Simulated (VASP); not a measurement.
These are LDA (Ceperley-Alder, Perdew-Zunger), VASP's LDA PAW potentials (set 64) (plane waves; VASP) values and carry that method's errors.

VASP input:

INCAR:
```
ALGO  =  Normal
EDIFF  =  1E-5
EDIFFG  =  -0.03
ENCUT  =  400
IBRION  =  2
ISIF  =  4
ISMEAR  =  0
LASPH  =  .True.
LCHARG  =  .False.
LMAXMIX  =  4
LREAL  =  .False.
LWAVE  =  .True.
NELM  =  100
NELMIN  =  4
NSW  =  50
PREC  =  Normal
SIGMA  =  0.05
SYSTEM  =  SnS2 monolayer
```

KPOINTS:
```
Automatic
0
G
  12 12 1
0 0 0
```

**POSCAR**
```
SnS2 monolayer
1
    3.6329281166     0.0000000000     0.0000000000
   -1.8164640583     3.1462083114    -0.0000000000
    0.0000000000    -0.0000000000    18.3450689747
S Sn
2 1
Direct
  0.6666670000   0.3333330000   0.4221640000
  0.3333330000   0.6666670000   0.5778360000
  0.0000000000   0.0000000000   0.5000000000
```

POTCAR, in this order: S Sn_d (LDA.64 set). Program: vasp_std.

Question: Estimate the energy per atom (σ→0).

Answer: 
```yaml
energy per atom (σ→0): -4.982 eV/atom
```

**OSZICAR**
```
...
       N       E                     dE             d eps       ncg     rms          rms(c)
DAV:   1    -0.149468114915E+02   -0.16917E-02   -0.65380E-02   728   0.185E+00    0.178E-01
DAV:   2    -0.149460494729E+02    0.76202E-03   -0.47050E-03   942   0.709E-01    0.109E-01
DAV:   3    -0.149457340424E+02    0.31543E-03   -0.50113E-04   964   0.262E-01    0.477E-02
DAV:   4    -0.149456832386E+02    0.50804E-04   -0.67822E-05   988   0.805E-02    0.225E-02
DAV:   5    -0.149456663813E+02    0.16857E-04   -0.15900E-05   733   0.431E-02    0.498E-03
DAV:   6    -0.149456728328E+02   -0.64516E-05   -0.82353E-06   497   0.327E-02
   3 F= -.14945673E+02 E0= -.14945673E+02  d E =-.145176E-01
```

The cell is a sheet with vacuum, built from SnS2 (1T layered).
